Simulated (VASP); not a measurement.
# NiSe$_{2}$ in VASP 6.6.1, single-point calculation

INCAR

```
ISMEAR = -1
PREC = Accurate
SIGMA = 0.02
ISIF = 2
LCHARG = .FALSE.
GGA = CA
NELM = 75
LWAVE = .FALSE.
EDIFF = 1E-7
MAGMOM = 2 2 2
ENCUT = 520
NSW = 0
LASPH = .TRUE.
LREAL = .FALSE.
IBRION = -1
NBANDS = 18
AMIX = 0.2
ISPIN = 2
```

KPOINTS

```
KPOINTS created by Atomic Simulation Environment
0
Gamma
8 8 8
0 0 0
```

POSCAR

```
Ni Se
 1.0000000000000000
     0.0000000000000000    3.0028279742594504    3.0028279742594504
     3.0028279742594504    0.0000000000000000    3.0028279742594504
     3.0028279742594504    3.0028279742594504    0.0000000000000000
 Ni  Se
   1   2
Cartesian
 -0.0000000000000000  0.0000000000000000  0.0000000000000000
  1.5014139871297252  1.5014139871297252  1.5014139871297252
  4.5042419613891758  4.5042419613891758  4.5042419613891758
```

The recommended LDA PAW datasets give the neutral cell 22 valence electrons.

Command

```
mpirun -np 1 vasp_std
```

**Question.** Predict the outcome of this run.

**Answer.** It converged. Results: pressure -6.1 GPa; magnetic moment of the cell 0.00 μB.

OSZICAR

```
N       E                     dE             d eps       ncg     rms          rms(c)
DAV:   1     0.130222971455E+03    0.13022E+03   -0.97789E+03  2088   0.123E+03
DAV:   2    -0.341792702784E+01   -0.13364E+03   -0.12694E+03  2286   0.254E+02
DAV:   3    -0.142981893054E+02   -0.10880E+02   -0.10505E+02  2530   0.770E+01
DAV:   4    -0.145431836738E+02   -0.24499E+00   -0.24362E+00  2472   0.112E+01
DAV:   5    -0.145471280128E+02   -0.39443E-02   -0.39426E-02  2716   0.150E+00    0.156E+01
DAV:   6    -0.157144118256E+02   -0.11673E+01   -0.12101E+01  2258   0.630E+01    0.168E+01
DAV:   7    -0.147118186116E+02    0.10026E+01   -0.26908E+00  2314   0.365E+01    0.789E+00
DAV:   8    -0.149083077006E+02   -0.19649E+00   -0.10203E+00  2708   0.155E+01    0.443E+00
DAV:   9    -0.148436478467E+02    0.64660E-01   -0.40315E-01  2436   0.945E+00    0.206E+00
DAV:  10    -0.148536629693E+02   -0.10015E-01   -0.63924E-02  2556   0.410E+00    0.947E-01
...
DAV:  17    -0.148521297445E+02   -0.49086E-05   -0.18224E-05  2492   0.560E-02    0.126E-02
DAV:  18    -0.148521324781E+02   -0.27336E-05   -0.53205E-06  2688   0.269E-02    0.958E-03
DAV:  19    -0.148521327487E+02   -0.27063E-06   -0.14050E-07  1330   0.460E-03    0.995E-03
DAV:  20    -0.148521323763E+02    0.37242E-06   -0.12056E-07  1108   0.555E-03    0.110E-02
DAV:  21    -0.148521341187E+02   -0.17424E-05   -0.34481E-06  2098   0.296E-02    0.562E-03
DAV:  22    -0.148521350184E+02   -0.89967E-06   -0.49044E-06  2300   0.332E-02    0.153E-03
DAV:  23    -0.148521351483E+02   -0.12994E-06   -0.20307E-06  2856   0.191E-02    0.203E-03
DAV:  24    -0.148521352491E+02   -0.10077E-06   -0.27607E-07  1824   0.674E-03    0.384E-04
DAV:  25    -0.148521352533E+02   -0.41930E-08   -0.14139E-08  1074   0.102E-03
   1 F= -.14852135E+02 E0= -.14850023E+02  d E =-.422468E-02  mag=     0.0002
```

Standard output (part)

```
POSCAR found type information on POSCAR NiSe
 POSCAR found :  2 types and       3 ions
 LDA part: xc-table for (Slater(with rela. corr.)+CA(PZ))
 , standard interpolation
 POSCAR, INCAR and KPOINTS ok, starting setup
 WAVECAR not read
 entering main loop
```

On sound settings LDA gives a gap of -2.00 eV on its mesh and a pressure of -6.1 GPa for the intended cell.

The VASP run behind this (3 atoms in its input) took 79 s of wall time on one MPI rank of Intel Xeon Platinum 8488C. The host was shared with other jobs.
